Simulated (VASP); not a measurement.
Input of a VASP 6.6.1 run:

Contents of POSCAR:

```
PW2
1.0
    4.9527567500      0.0000000000      0.0000000000
    0.0000000000      4.9527567500      0.0000000000
    0.0000000000      0.0000000000      3.1586253200
P W
2 4
Direct
    0.0000000000      0.0000000000      0.0000000000
    0.5000000000      0.5000000000      0.5000000000
    0.3058000000      0.3058000000      0.0000000000
    0.1942000000      0.8058000000      0.5000000000
    0.6942000000      0.6942000000      0.0000000000
    0.8058000000      0.1942000000      0.5000000000
```

The input INCAR.step1:

```
ALGO = Normal
EDIFF = 1E-4
ENCUT = 520
GGA = PE
ISMEAR = -1
LASPH = True
LCHARG = False
LREAL = False
LWAVE = True
NBANDS = 42
NELM = 100
PREC = Accurate
SIGMA = 0.0362
```

INCAR.step2

```
ALGO = Normal
EDIFF = 1E-6
ENCUT = 520
ISIF = 2
ISMEAR = -1
ISTART = 1
LASPH = True
LCHARG = True
LELF = True
LMIXTAU = True
LREAL = False
LVHAR = True
LWAVE = False
METAGGA = R2SCAN
NBANDS = 42
NELM = 100
PREC = Accurate
SIGMA = 0.0362
```

KPOINTS

```
k-points
0
Gamma
  7 7 11
```

Potentials or basis: VASP PAW PBE potentials, release 64 (P, W_sv).

The run is started by

```sh
$ cat potpaw_PBE.64/P/POTCAR potpaw_PBE.64/W_sv/POTCAR > POTCAR
$ cp INCAR.step1 INCAR
$ mpirun -np 1 vasp_std > vasp.out
$ cp INCAR.step2 INCAR
$ mpirun -np 1 vasp_std > vasp.out
```

(1) Predict the pressure.

(2) Predict the largest force.

(3) What does it give for the band gap on the k mesh?

Answers

(1) 108.5 GPa.

(2) 4.115 eV/Å.

(3) none (metal or under the smearing width).

Caveat: the pressure on the cell as given is tens of GPa; the PAW data sets were made with another functional, which shifts forces and pressure a little.

Timing: the r2SCAN single point behind this (6 atoms in its input) needed 4.3 min (wall time) on one MPI rank of Intel Xeon Platinum 8488C (Sapphire Rapids). The host was shared with other jobs.
